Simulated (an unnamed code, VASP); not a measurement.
# Ni (free-standing square Ni monolayer, spacing 2.356 A): VASP beside the unnamed code, part 2 of 2

One calculation is typed for both programs; each brings its own data sets. How far apart do they land? The cell is taken from a series of runs on this material, whose earlier steps may have relaxed, scaled, displaced or heated it; both programs get it as it stands.

VASP 6.6.1 and the unnamed code.

So far: The starting structure; the unnamed code: single point, PBE, pair 1; VASP: single point, PBE, pair 1.

## (3) VASP: single point, PBE, pair 1 (continued)

Level of this step: PBE, spin-polarised from a ferromagnetic start (one magnetic atom a cell); plane waves and PAW (Ni) (VASP).

Numbers of over 12 decimals in the logs are rounded to 6 here.

Parts of OUTCAR (step 3):

```text
ion  position               nearest neighbor table
   1  0.000  0.000  0.500-

  LATTYP: Found a simple tetragonal cell.
 ALAT       =     2.3560000000
 C/A-ratio  =     5.9422750424

 Subroutine GETGRP returns: Found 16 space group operations
 (whereof 16 operations were pure point group operations)

The static configuration has the point symmetry D_4h.

 Found     78 irreducible k-points:

   k-points           NKPTS =     78   k-points in BZ     NKDIM =     78   number of bands    NBANDS=     12

   dimension x,y,z NGX =    18 NGY =   18 NGZ =  108
   dimension x,y,z NGXF=    36 NGYF=   36 NGZF=  216

   ENCUT  =  520.0 eV  38.22 Ry    6.18 a.u.   4.38  4.38 26.03*2*pi/ulx,y,z

   NELECT =      10.0000    total number of electrons

 k-points in reciprocal lattice and weights: Automatic mesh
   0.00000000  0.00000000  0.00000000       0.002
   0.04347826  0.00000000  0.00000000       0.008
   0.08695652  0.00000000  0.00000000       0.008
   0.13043478  0.00000000  0.00000000       0.008
   0.17391304  0.00000000  0.00000000       0.008
   0.21739130  0.00000000  0.00000000       0.008
   0.26086957  0.00000000  0.00000000       0.008
   0.30434783  0.00000000  0.00000000       0.008
   0.34782609  0.00000000  0.00000000       0.008
[...]
0.47826087  0.43478261  0.00000000       0.015
   0.47826087  0.47826087  0.00000000       0.008

 average (electrostatic) potential at core
       1 -94.7521

 E-fermi :  -3.6120

 spin component 1
 k-point     1 :       0.0000    0.0000    0.0000
  band No.  band energies     occupation
    ...
      3      -5.5709      1.00000
      4      -4.7499      1.00000
      5      -4.7499      1.00000
      6      -4.6574      1.00000
      7      -2.3798      0.99783
      8       1.5296      0.00000
      9       2.5487      0.00000
     10       3.0995      0.00000
     11       5.9867      0.00000
     12       6.6113      0.00000

 k-point     2 :       0.0435    0.0000    0.0000
  band No.  band energies     occupation
    ...
      3      -5.5576      1.00000
      4      -4.8072      1.00000
      5      -4.7475      1.00000
      6      -4.6745      1.00000
      7      -2.2901      0.99470
      8       1.5790      0.00000
      9       2.6025      0.00000
     10       3.1483      0.00000
     11       6.0408      0.00000
     12       6.6584      0.00000

 k-point     3 :       0.0870    0.0000    0.0000
  band No.  band energies     occupation
    ...
      3      -5.5184      1.00000
      4      -4.9586      1.00000
      5      -4.7406      1.00000
      6      -4.7242      1.00000
      7      -2.0399      0.93891
      8       1.7273      0.00000
      9       2.7633      0.00000
     10       3.2950      0.00000
     11       6.2026      0.00000
     12       6.7994      0.00000

 k-point     4 :       0.1304    0.0000    0.0000
  band No.  band energies     occupation
    ...
      2      -6.9636      1.00000
      3      -5.4548      1.00000
      4      -5.1638      1.00000
      5      -4.8022      1.00000
      6      -4.7296      1.00000
      7      -1.6651      0.26578
      8       1.9746      0.00000
      9       3.0300      0.00000
     10       3.5396      0.00000
     11       6.4712      0.00000
    ...

 k-point     5 :       0.1739    0.0000    0.0000
  band No.  band energies     occupation
    ...
      2      -6.7866      1.00000
      3      -5.3900      1.00000
      4      -5.3697      1.00000
      5      -4.9017      1.00000
      6      -4.7153      1.00000
      7      -1.1920      0.00318
      8       2.3209      0.00000
      9       3.4013      0.00000
     10       3.8821      0.00000
     11       6.8446      0.00000
    ...

 k-point     6 :       0.2174    0.0000    0.0000
  band No.  band energies     occupation
    ...
      2      -6.5067      1.00000
      3      -5.6159      1.00000
      4      -5.2661      1.00000
      5      -5.0145      1.00000
      6      -4.6988      1.00000
      7      -0.6346      0.00001
      8       2.7660      0.00000
      9       3.8751      0.00000
     10       4.3219      0.00000
     11       7.3204      0.00000
    ...

  Total       -0.9255764     -0.9255764     -0.0019134      0.0000000      0.0000000      0.0000000
  in kB      -19.0828949    -19.0828949     -0.0394493      0.0000000      0.0000000      0.0000000
  external PRESSURE =     -12.7350797 kB  Pullay stress =       0.0000000 kB

  energy-cutoff  :      520.00
  volume of cell :       77.71
      direct lattice vectors                 reciprocal lattice vectors
     2.356000000  0.000000000  0.000000000     0.424448217  0.000000000  0.000000000
     0.000000000  2.356000000  0.000000000     0.000000000  0.424448217  0.000000000
     0.000000000  0.000000000 14.000000000     0.000000000  0.000000000  0.071428571

 POSITION                                       TOTAL-FORCE (eV/Angst)
 -----------------------------------------------------------------------------------
      0.00000      0.00000      7.00000         0.000000      0.000000      0.000000
 -----------------------------------------------------------------------------------
    total drift:                               -0.000000      0.000000      0.000000

  FREE ENERGIE OF THE ION-ELECTRON SYSTEM (eV)
  ---------------------------------------------------
  free  energy   TOTEN  =        -3.6613976543 eV

  energy  without entropy=       -3.5821846560  energy(sigma->0) =       -3.62179116

 total charge
# of ion       s       p       d       tot
------------------------------------------
    1        0.518   0.296   8.176   8.990

 magnetization (x)
# of ion       s       p       d       tot
------------------------------------------
    1        0.068   0.085   1.207   1.360

[... 6 further parts left out ...]
```

The cell holds one magnetic atom, so no antiferromagnetic order fits into it.

## (4) Side by side

Known differences besides the potentials themselves: VASP starts from the moments at which the unnamed code ended; the data sets hold 18 valence electrons in the unnamed code (on its PAW soft_1 files) and 10 in VASP; the cutoff is 420 eV in the unnamed code and 520 eV in VASP; site moments are counted in spheres of each program's own size. Total energies have different zeros and are not compared.

Both answers:

```
                             quantity  unnamed  VASP  difference
total moment, fixed by the input (μB)    1.50  1.50        0.00
                   moment on Ni1 (μB)    1.31  1.36       -0.05
```

Where the cell holds vacuum, a pressure given here is an average over it and none of the material.

## (5) the unnamed code: single point, PBE, pair 2

A single point takes one fixed geometry, so differences don't come from the geometry; what else differs is listed under the comparison.

The cell is taken from a series of runs on this material, whose earlier steps may have relaxed, scaled, displaced or heated it; both programs get it as it stands.

input.yaml

```yaml
crystal:
  lattice:
    - [2.356, 0.0, 0.0]
    - [0.0, 2.356, 0.0]
    - [0.0, 0.0, 14.0]
  atoms:
    - { symbol: Ni, position: [0.0, 0.0, 0.5], spin: 0.96 }
magnetization:
  spin_polarized: true
kpoints:
  mp_grid: { grid: [23, 23, 1] }
hamiltonian:
  xc: pbe
  pseudopotentials: { kind: paw, paw: { folder: soft_1 } }
scf:
  occupations: { method: fermi_dirac, width: 0.1 }
  max_iter: 120
  convergence: { dr2_threshold: 1.0e-10 }
  lower_state_search: "off"
basis:
  ecutwfc: 420.0
```

The run is started by

```sh
dft run input.yaml --threads 1 --pin off --max-ram 2560MiB --backend cpu --events-out ev --progress --plain --runs-dir out
```

Output:

```text
[...]
Crystal: 1 atoms, lattice volume = 77.710 Å³
Basis set: ecut = 420 eV, 1499 PW (Γ)
Bands: 14, of which v1, the nominal top of the filled ones, is band 9 counted from 1 (8 counted from 0)
Symmetry: 16 space group operations
[...]
k-points: 78 of 529
[...]
Starting moments: Σ|m| = 0.96 μB on 1 of 1 site
[...]
SCF converged after 18 iterations
[...]
Magnetization: 0.9319 μB (9.4660 up, 8.5340 down)
Absolute magnetization: 1.0149 μB (∫|ρ↑−ρ↓|, with the PAW one-centre terms)
[...]
Per-site moments (μB) at R_I (Å): [(0.964945, 0.971850)]
Free energy (F): -5838.177109 eV
[...]
Internal energy: -5838.099056 eV  (E = F + TS)
E sigma→0 (E₀):  -5838.138083 eV
Entropy (-TS):   -0.078053 eV (-78.053 meV/atom)
Fermi energy:    -1.839314 eV
[...]
```

Wall time 10 s (1 thread of Arm Neoverse V2, shared host); peak memory 0.37 GiB.

## (6) VASP: single point, PBE, pair 2

The same cell, functional, mesh and smearing now go to VASP, with its own data sets.

INCAR

```
SYSTEM = Ni
PREC = Accurate
ENCUT = 520
EDIFF = 1E-06
NELM = 200
ISMEAR = -1
SIGMA = 0.1
LREAL = .FALSE.
ALGO = Normal
GGA = PE
NBANDS = 12
ISPIN = 2
MAGMOM = 0.96
LASPH = .TRUE.
LMAXMIX = 4
LORBIT = 11
LWAVE = .FALSE.
LCHARG = .FALSE.
ISIF = 2
GGA_COMPAT = .FALSE.
```

POSCAR

```
Ni
1.0
    2.3560000000      0.0000000000      0.0000000000
    0.0000000000      2.3560000000      0.0000000000
    0.0000000000      0.0000000000     14.0000000000
Ni
1
Direct
    0.0000000000      0.0000000000      0.5000000000
```

KPOINTS

```
Automatic mesh
0
Gamma
23 23 1
0 0 0
```

PAW data sets: Ni (PBE family, release 64).

The run is started by

```sh
mpirun -np 1 vasp_std
```

Output:

```text
[... set-up lines as in an earlier step ...]
 entering main loop
       N       E                     dE             d eps       ncg     rms          rms(c)
DAV:   1     0.420141636179E+02    0.42014E+02   -0.37122E+03  3744   0.638E+02
DAV:   2    -0.314516790236E+01   -0.45159E+02   -0.42513E+02  4064   0.144E+02
DAV:   3    -0.444995681244E+01   -0.13048E+01   -0.12990E+01  4328   0.293E+01
DAV:   4    -0.446460957053E+01   -0.14653E-01   -0.14651E-01  4784   0.351E+00
[...]
DAV:  22    -0.393702419194E+01   -0.49464E-05   -0.13814E-07  3904   0.134E-03    0.361E-04
DAV:  23    -0.393702889405E+01   -0.47021E-05   -0.26918E-07  3828   0.161E-03    0.165E-04
DAV:  24    -0.393702945300E+01   -0.55895E-06   -0.12680E-08  3904   0.468E-04
   1 F= -.39370295E+01 E0= -.38974057E+01  d E =-.792476E-01  mag=     0.9184
```

From OUTCAR (step 6):

```text
  Total       -1.1878604     -1.1878604     -0.0025085     -0.0000000      0.0000000      0.0000000
  in kB      -24.4904851    -24.4904851     -0.0517194     -0.0000000      0.0000000      0.0000000
  external PRESSURE =     -16.3442299 kB  Pullay stress =       0.0000000 kB

  FREE ENERGIE OF THE ION-ELECTRON SYSTEM (eV)
  ---------------------------------------------------
  free  energy   TOTEN  =        -3.9370294530 eV

  energy  without entropy=       -3.8577818942  energy(sigma->0) =       -3.89740567

 magnetization (x)
# of ion       s       p       d       tot
------------------------------------------
    1        0.009  -0.008   0.940   0.940

[... 3 parts as in an earlier step ...]

[... 1 further part left out ...]
[key lines of the parts left out:]
E-fermi :  -3.0346
```

## (7) Differences

What differs besides the data sets and the points named for the pairs above, as far as they apply: the data sets hold 18 valence electrons in the unnamed code (on its PAW soft_1 files) and 10 in VASP. Total energies have different zeros and are not compared.

The two programs side by side:

```
          quantity  unnamed  VASP  difference
 total moment (μB)    0.93  0.92       +0.01
moment on Ni1 (μB)    0.96  0.94       +0.03
```

Where the cell holds vacuum, a pressure given here is an average over it and none of the material.

## (8) Results

```json
{
 "difference in moment on Ni1 (single point, PBE, pair 1)": "-0.054 μB",
 "difference in total moment (single point, PBE, pair 2)": "0.014 μB"
}
```

**Reading.** The difference in moment on Ni1 is -0.054 μB (single point, PBE, pair 1). The data sets hold unlike numbers of valence electrons (18 in the unnamed code and 10 in VASP), so part of the differences may come from the potentials. Pairs 1 and 2 hold one cell, so they aren't independent. How closely two codes agree says nothing of how well the functional describes the real material.

[Lines on the potential files, build, host, timing and source positions are cut from VASP's logs without a mark.]

[Logs are printed without paths, hosts, clocks, repeated set-up lines and the standing remarks that a program may print on its own settings, such as how far it seeks lower states.]

[Hosts, paths, dates, database ids (printed as entryN), source tags and the programs' standing remarks are cut or masked in the printed files.]

[VASP runs that did not converge can be left out without a line of their own.]
